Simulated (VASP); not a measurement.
Consider the following.

```xyz
20
Lattice="11.8001 0.0000 0.0000 0.0000 3.8447 0.0000 0.0000 0.0000 11.3671" Properties=species:S:1:pos:R:3 pbc="T T T"
Sb    10.2502     2.8998     5.2090
Sb     1.6321     0.8911     6.0310
Sb     7.7160     0.9555    10.8321
Sb     4.1595     2.8518     0.3663
Sb    11.3093     0.9230     1.8799
Sb     0.3999     3.0182     9.3570
Sb     6.3949     2.8338     7.6312
Sb     5.6364     1.0225     3.7047
S     10.3021     2.8045     0.7612
S      1.3734     0.8879    10.7215
S      7.2770     0.9662     6.2837
S      4.4163     2.9469     5.2198
S      0.4630     2.9260     4.3961
S     11.2769     0.8218     7.1052
S      5.3005     1.0189     9.9284
S      6.4314     2.7296     1.4552
S      3.6525     1.0572     2.1966
S      8.2733     2.9390     9.2996
S      2.2871     2.9542     7.7796
S      9.4495     0.9996     3.5131
```

Level of theory: PBE GGA, VASP's PBE PAW potentials (set 64) (plane waves; VASP). Settings: LREAL = Auto, 300 eV cut-off, 2×5×2 Γ-centred mesh, Gaussian smearing of 0.010 eV, potentials Sb S.

Task: Estimate the energy per atom (σ→0), pressure.

Result: 
| Property | Value |
|---|---|
| energy per atom (σ→0) | -4.297 eV/atom |
| pressure | 3.36 GPa |

The absolute energy has meaning only against runs of the same code, potentials and settings.

The structure comes from a computed database's Sb2S3 entry, a phase known from measurement. The cell was not relaxed at this level.
